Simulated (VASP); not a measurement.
# Tb2GeO (I4/mmm) in VASP: relaxation of cell and atoms with PBE

Aim: the relaxation of cell and atoms of Tb2GeO with PBE.

Program: VASP 6.6.1. These are calculated values, not measurements. Logs are shortened: lines on timing, memory, paths and dates and some standing lists are left out, and cuts for length are marked.

## Step 1: The cell of the first run

It takes space group I4/mmm (No. 139, tetragonal). Conventional cell: a = 4.739 Å, b = 4.739 Å, c = 7.843 Å, α = 90.00°, β = 90.00°, γ = 90.00°. Tb (site symmetry 4mm) has 1 O at 1.73 Å and 1 Ge at 2.19 Å within 2.3 Å. Ge (site symmetry 4/mmm) has 2 Tb at 2.19 Å within 2.9 Å. Within 2.3 Å of O (site symmetry 4/mmm) lie 2 Tb at 1.73 Å.

The cell was built from a structure type or drawn by symmetry, and may not be a known phase.

## Step 2: Relaxation of cell and atoms, PBE

INCAR

```
ALGO     = Normal         # electronic algorithm
EDIFF    = 1E-7           # SCF threshold, eV
EDIFFG   = -0.08          # ionic threshold
ENCUT    = 600            # plane-wave cutoff, eV
GGA      = PE             # functional
GGA_COMPAT= False        
IBRION   = 2              # ionic algorithm
ISIF     = 3              # what is computed and relaxed
ISMEAR   = 0              # smearing method
LASPH    = True           # aspherical terms in the spheres
LCHARG   = False          # write CHGCAR
LMAXMIX  = 6              # l up to which the mixer works
LREAL    = False          # projectors in reciprocal space
LWAVE    = False          # write WAVECAR
NELM     = 200            # most SCF steps
NELMIN   = 4            
NSW      = 36             # ionic steps
PREC     = Accurate       # precision mode
SIGMA    = 0.15           # smearing width, eV
```

KPOINTS

```
k-points
0
Gamma
  4 4 4
```

POSCAR

```
Tb2GeO
1.0
   -2.3694179600      2.3694179600      3.9214132600
    2.3694179600     -2.3694179600      3.9214132600
    2.3694179600      2.3694179600     -3.9214132600
Tb Ge O
2 1 1
Direct
    0.2210024800      0.2210024800      0.0000000000
    0.7789975200      0.7789975200      0.0000000000
    0.5000000000      0.5000000000      0.0000000000
    0.0000000000      0.0000000000      0.0000000000
```

Potentials or basis: VASP PAW PBE potentials, release 64 (Tb_3, Ge_d, O), 4f in core.

The run is started by

```sh
cat potpaw_PBE.64/Tb_3/POTCAR potpaw_PBE.64/Ge_d/POTCAR potpaw_PBE.64/O/POTCAR > POTCAR
mpirun -np 1 vasp_std > vasp.out
```

OUTCAR:

```text
EDIFF = 1E-7
   EDIFFG = -0.08
   ENCUT = 600
   GGA = PE
   IBRION = 2
   ISIF = 3
   ISMEAR = 0
   LASPH = True
   LREAL = False
   NELM = 200
   NELMIN = 4
   NSW = 36
   PREC = Accurate

 ion  position               nearest neighbor table
   1  0.221  0.221  0.000-   4 1.73   3 2.19   2 3.38   2 3.38   2 3.38   2 3.38   2 3.47
   2  0.779  0.779  0.000-   4 1.73   3 2.19   1 3.38   1 3.38   1 3.38   1 3.38   1 3.47
   3  0.500  0.500  0.000-   1 2.19   2 2.19
   4  0.000  0.000  0.000-   1 1.73   2 1.73

  LATTYP: Found a body centered tetragonal cell.
 ALAT       =     4.7388359200
 C/A-ratio  =     1.6550111995

  Lattice vectors:

 A1 = (  -2.3694179600,   2.3694179600,   3.9214132600)
 A2 = (   2.3694179600,  -2.3694179600,   3.9214132600)
 A3 = (   2.3694179600,   2.3694179600,  -3.9214132600)

Analysis of symmetry for initial positions (statically):
=====================================================================
 Subroutine PRICEL returns:
 Original cell was already a primitive cell.

 Routine SETGRP: Setting up the symmetry group for a
 body centered tetragonal supercell.

 Subroutine GETGRP returns: Found 16 space group operations
 (whereof 16 operations were pure point group operations)
 out of a pool of 16 trial point group operations.

The static configuration has the point symmetry D_4h.

Analysis of symmetry for dynamics (positions and initial velocities):
=====================================================================
 Subroutine PRICEL returns:
 Original cell was already a primitive cell.

 Routine SETGRP: Setting up the symmetry group for a
 body centered tetragonal supercell.

 Subroutine GETGRP returns: Found 16 space group operations
 (whereof 16 operations were pure point group operations)
 out of a pool of 16 trial point group operations.

The dynamic configuration has the point symmetry D_4h.

 Subroutine INISYM returns: Found 16 space group operations
 (whereof 16 operations are pure point group operations),
 and found     1 'primitive' translations

----------------------------------------------------------------------------------------

                                     Primitive cell

  volume of cell :      88.0615

  direct lattice vectors                    reciprocal lattice vectors
    -2.369417960  2.369417960  3.921413260     0.000000000  0.211022288  0.127505052
     2.369417960 -2.369417960  3.921413260     0.211022288  0.000000000  0.127505052
     2.369417960  2.369417960 -3.921413260     0.211022288  0.211022288  0.000000000

  length of vectors
     5.158077636  5.158077636  5.158077636     0.246552113  0.246552113  0.298430582

  position of ions in fractional coordinates (direct lattice)
     0.221002480  0.221002480  0.000000000
     0.778997520  0.778997520  0.000000000
     0.500000000  0.500000000  0.000000000
     0.000000000  0.000000000  0.000000000

  ion indices of the primitive-cell ions
   primitive index   ion index
                 1           1
                 2           2
                 3           3
                 4           4

----------------------------------------------------------------------------------------

 KPOINTS: k-points

Automatic generation of k-mesh.
 Grid dimensions read from file:
 generate k-points for:    4    4    4

 Generating k-lattice:

  Cartesian coordinates                     Fractional coordinates (reciprocal lattice)
     0.000000000  0.052755572  0.031876263     0.250000000  0.000000000  0.000000000
     0.052755572  0.000000000  0.031876263     0.000000000  0.250000000  0.000000000
     0.052755572  0.052755572  0.000000000     0.000000000  0.000000000  0.250000000

  Length of vectors
     0.061638028  0.061638028  0.074607646

  Shift w.r.t. Gamma in fractional coordinates (k-lattice)
     0.000000000  0.000000000  0.000000000

 Subroutine IBZKPT returns following result:
 ===========================================

 Found     13 irreducible k-points:

 Following reciprocal coordinates:
            Coordinates               Weight
  0.000000  0.000000  0.000000      1.000000
  0.250000  0.000000 -0.000000      8.000000
  0.500000  0.000000 -0.000000      4.000000
  0.250000  0.250000 -0.000000      8.000000
  0.500000  0.250000 -0.000000     16.000000
 -0.250000  0.250000  0.000000      4.000000
  0.500000  0.500000 -0.000000      2.000000
  0.250000  0.250000  0.250000      2.000000
 -0.250000  0.250000  0.250000      4.000000
  0.500000  0.500000  0.250000      4.000000
 -0.250000  0.500000  0.250000      8.000000
 -0.250000 -0.250000  0.250000      2.000000
  0.500000  0.500000  0.500000      1.000000
   k-points           NKPTS =     13   k-points in BZ     NKDIM =     13   number of bands    NBANDS=     23
   number of dos      NEDOS =    301   number of ions     NIONS =      4
   total plane-waves  NPLWV =  74088
   dimension x,y,z NGX =    42 NGY =   42 NGZ =   42
   dimension x,y,z NGXF=    84 NGYF=   84 NGZF=   84
   ions per type =               2   1   1
   NGX,Y,Z   is equivalent  to a cutoff of  13.54, 13.54, 13.54 a.u.
   NGXF,Y,Z  is equivalent  to a cutoff of  27.07, 27.07, 27.07 a.u.
 SYSTEM =  unknown system
   PREC   = accura    normal or accurate (medium, high low for compatibility)
   ISTART =      0    job   : 0-new  1-cont  2-samecut
   ICHARG =      2    charge: 1-file 2-atom 10-const
   ISPIN  =      1    spin polarized calculation?
   LNONCOLLINEAR =      F non collinear calculations
   LSORBIT =      F    spin-orbit coupling
   LASPH  =      T    aspherical Exc in radial PAW
   ENCUT  =  600.0 eV  44.10 Ry    6.64 a.u.  10.30 10.30 10.30*2*pi/ulx,y,z
   NELM   =    200;   NELMIN=  4; NELMDL= -5     # of ELM steps
   EDIFF  = 0.1E-06   stopping-criterion for ELM
   LREAL  =      F    real-space projection
   EDIFFG = -.8E-01   stopping-criterion for IOM
   NSW    =     36    number of steps for IOM
   IBRION =      2    ionic relax: 0-MD 1-quasi-New 2-CG
   NFREE  =      1    steps in history (QN), initial steepest desc. (CG)
   ISIF   =      3    stress and relaxation
   ISYM   =      2    0-nonsym 1-usesym 2-fastsym
   POTIM  = 0.5000    time-step for ionic-motion
   TEBEG  =    0.0;   TEEND  =   0.0 temperature during run
   PSTRESS=    0.0 pullay stress
   NELECT =      38.0000    total number of electrons
   NUPDOWN=      -1.0000    fix difference up-down
   EMIN   =  10.00;   EMAX   =-10.00  energy-range for DOS
   EFERMI =   0.00;   METHOD = LEGACY
   ISMEAR =     0;   SIGMA  =   0.15  broadening in eV -4-tet -1-fermi 0-gaus
   EFERMI_NEDOS =   21; number of points for ismear=-14 and -15
   IALGO  =     38    algorithm
   IMIX   =      4    mixing-type and parameters
     AMIX     =   0.40;   BMIX     =  1.00
     AMIX_MAG =   1.60;   BMIX_MAG =  1.00
  volume/ion in A,a.u.               =      22.02       148.57
  Fermi-wavevector in a.u.,A,eV,Ry     =   1.237107  2.337794 20.822826  1.530435
  Thomas-Fermi vector in A             =   2.371688
   LORBIT       =      0    0 simple, 1 ext, 2 COOP (PROOUT), +10 PAW based schemes
   GGA     = PE    functional components
   LHFCALC =     F    Hartree Fock is set to
   AEXX    =    0.0000 exact exchange contribution
   IVDW    =     0    specifies the selected vdW correction
   LEPSILON=     F    determine dielectric tensor
   LRPA    =     F    only Hartree local field effects (RPA)
 conjugate gradient relaxation of ions
 non-spin polarized calculation
 Gauss-broadening in eV      SIGMA  =   0.15
  energy-cutoff  :      600.00
  volume of cell :       88.06
 maximum number of plane-waves:      2967
 NGX is ok and might be reduce to    42
   NGX = 21   NGY = 21   NGZ = 21

--------------------------------------- Ionic step        1  -------------------------------------------

 number of electron      37.9999998 magnetization

 Free energy of the ion-electron system (eV)
  ---------------------------------------------------
  ext. energy  EPLUGINS =         0.00000000
  ---------------------------------------------------
  free energy    TOTEN  =       -13.13006953 eV

  energy without entropy =      -13.09275916  energy(sigma->0) =      -13.11141435

 E-fermi :   3.6721     XC(G=0): -10.0130

 val. band max:        3.6631561238   @ k =   0.5000   0.2500  -0.0000
 cond. band min:       3.8417927795   @ k =  -0.2500  -0.2500   0.2500
 fundamental gap:      0.1786366557
 Fermi energy:         3.6720568767

 k-point     1 :       0.0000    0.0000    0.0000
  band No.  band energies     occupation
      1     -22.8517      2.00000
      2     -21.1017      2.00000
      3     -21.1017      2.00000
      4     -20.8401      2.00000
      5     -20.5849      2.00000
      6     -20.5820      2.00000
[... 362 lines left out ...]
  energy  without entropy=      -13.0927591601  energy(sigma->0) =      -13.11141435

--------------------------------------- Ionic step        2  -------------------------------------------

 number of electron      37.9999944 magnetization

 E-fermi :  -0.1034     XC(G=0):  -7.1780

 val. band max:       -0.1042660898   @ k =   0.5000   0.5000  -0.0000
 cond. band min:      -0.0963898004   @ k =  -0.2500   0.5000   0.2500
 fundamental gap:      0.0078762894
 Fermi energy:        -0.1033938356

 k-point     1 :       0.0000    0.0000    0.0000
  band No.  band energies     occupation
      1     -26.2364      2.00000
      2     -26.2329      2.00000
      3     -25.9569      2.00000
      4     -25.9569      2.00000
      5     -25.6405      2.00000
      6     -23.9934      2.00000
[... 396 lines left out ...]
  FREE ENERGIE OF THE ION-ELECTRON SYSTEM (eV)
  ---------------------------------------------------
  free  energy   TOTEN  =       -18.2986840659 eV

  energy  without entropy=      -18.2386874525  energy(sigma->0) =      -18.26868576

[... ionic steps 4 to 19 ...]

--------------------------------------- Ionic step       20  -------------------------------------------

 number of electron      37.9999996 magnetization

------------------------ aborting loop because EDIFF is reached ----------------------------------------

  FORCE on cell =-STRESS in cart. coord.  units (eV):
  Direction    XX          YY          ZZ          XY          YZ          ZX
  --------------------------------------------------------------------------------------
  -------------------------------------------------------------------------------------
  Total       -0.3168271     -0.3168271     -0.5464299      0.0000000      0.0000000      0.0000000
  in kB       -4.9857028     -4.9857028     -8.5988129      0.0000000      0.0000000      0.0000000
  external PRESSURE =      -6.1900728 kB  Pullay stress =       0.0000000 kB
[... 61 lines left out ...]
  energy  without entropy=      -21.8669040800  energy(sigma->0) =      -21.88934609

--------------------------------------- Ionic step       22  -------------------------------------------

 number of electron      37.9999991 magnetization

 Free energy of the ion-electron system (eV)
  ---------------------------------------------------
  ext. energy  EPLUGINS =         0.00000000
  ---------------------------------------------------
  free energy    TOTEN  =       -21.91275632 eV

  energy without entropy =      -21.86704790  energy(sigma->0) =      -21.88990211

 E-fermi :   3.2695     XC(G=0):  -9.6925

 val. band max:        3.2407513804   @ k =  -0.2500   0.2500   0.2500
 cond. band min:       3.3016501233   @ k =  -0.2500   0.5000   0.2500
 fundamental gap:      0.0608987429
 Fermi energy:         3.2695365634

 k-point     1 :       0.0000    0.0000    0.0000
  band No.  band energies     occupation
      1     -21.7485      2.00000
      2     -21.7469      2.00000
      3     -21.6138      2.00000
      4     -21.6138      2.00000
      5     -21.5696      2.00000
      6     -20.3514      2.00000
[... 358 lines left out ...]
  FREE ENERGIE OF THE ION-ELECTRON SYSTEM (eV)
  ---------------------------------------------------
  free  energy   TOTEN  =       -21.9127563176 eV

  energy  without entropy=      -21.8670478979  energy(sigma->0) =      -21.88990211

 reached required accuracy - stopping structural energy minimisation
```

It took 8.6 min on 1 thread of Intel Xeon 6975P-C (Granite Rapids), shared host; peak memory 0.31 GiB.

Results:

```
Free energy                           : -21.9128 eV
Relaxed volume                        : 25.15 Å³/atom
Relaxed cell                          : a = 6.346 Å, b = 6.346 Å, c = 6.346 Å, α = 140.96°, β = 140.96°, γ = 56.40°
Space group after relaxing (to 0.1 Å) : I4/mmm (No. 139)
Pressure after relaxing               : -0.1 GPa
Largest force after relaxing          : 0.069 eV/Å
Band gap on the k mesh                : zero (bands 19 and 20 overlap by 1.54 eV)
```

Forces on the atoms (eV/Å):
```
Tb   0.000  0.000  0.069
Tb   0.000  0.000 -0.069
Ge   0.000  0.000  0.000
O    0.000  0.000  0.000
```

Stress tensor (GPa, compression positive):
```
-0.22  0.00  0.00
 0.00 -0.22  0.00
 0.00  0.00  0.15
```

Final structure:
```xyz
4
Lattice="-2.1207 2.1207 5.5927 2.1207 -2.1207 5.5927 2.1207 2.1207 -5.5927" Properties=species:S:1:pos:R:3 pbc="T T T"
Tb    0.0000    0.0000    2.0045
Tb    0.0000    0.0000    9.1809
Ge    0.0000    0.0000    5.5927
O     0.0000    0.0000    0.0000
```

Caveat: the k points lie up to 0.40 Å⁻¹ apart in the final cell, too coarse for converged energies and pressures of a metal; the electronic state changed during the relaxation; a cell axis changed by over 15 % at a fixed basis, so the end point is rough; spin-orbit coupling is left out, which moves the levels of the heavy elements; the 4f electrons are frozen in the core, so they carry no moment and show no levels; the run has no spin polarisation; the relaxation stopped at a loose force limit of 0.08 eV/Å, so its end isn't a converged minimum. With open d or f shells a metallic result of PBE can be an artefact of self-interaction; +U or a hybrid may open a gap.
